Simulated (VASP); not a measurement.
Cu5C2, 7 atoms in the cell. The cell holds a slab with vacuum, 7 atoms: a = 2.556 Å, b = 2.556 Å, c = 24.248 Å, α = 90.00°, β = 90.00°, γ = 120.00°. The cell was built by a generator and needn't be a form met in nature.

| Item | Value |
| --- | --- |
| Program | VASP 6.6.1 |
| Task | single point |
| Functional | PBE |
| Dispersion | D4 |
| Potentials or basis | VASP PAW PBE potentials, release 64 (Cu, C) |
| Cutoff | 520 eV |
| k mesh | 12 × 12 × 1 |
| Occupations | fermi-dirac, width 0.05 eV |
| Spin | no spin polarisation |
| Further INCAR settings | ALGO = Normal; EDIFF = 1e-06; NBANDS = 40 |

Potentials or basis: VASP PAW PBE potentials, release 64 (Cu, C).

The run is started by

```sh
$ cat potpaw_PBE.64/Cu/POTCAR potpaw_PBE.64/C/POTCAR > POTCAR
$ mpirun -np 1 vasp_std > vasp.out
```

Hardware: 1 thread of AMD EPYC 9R45 96-Core Processor (Zen 5) (shared host).

**Question.** Estimate the wall time of this run.

**Answer.** Run time: 2.2 min on 1 thread of AMD EPYC 9R45 96-Core Processor (Zen 5), with other jobs on the host, peak memory 0.26 GiB. Counts: scf iterations 28, k points 19.
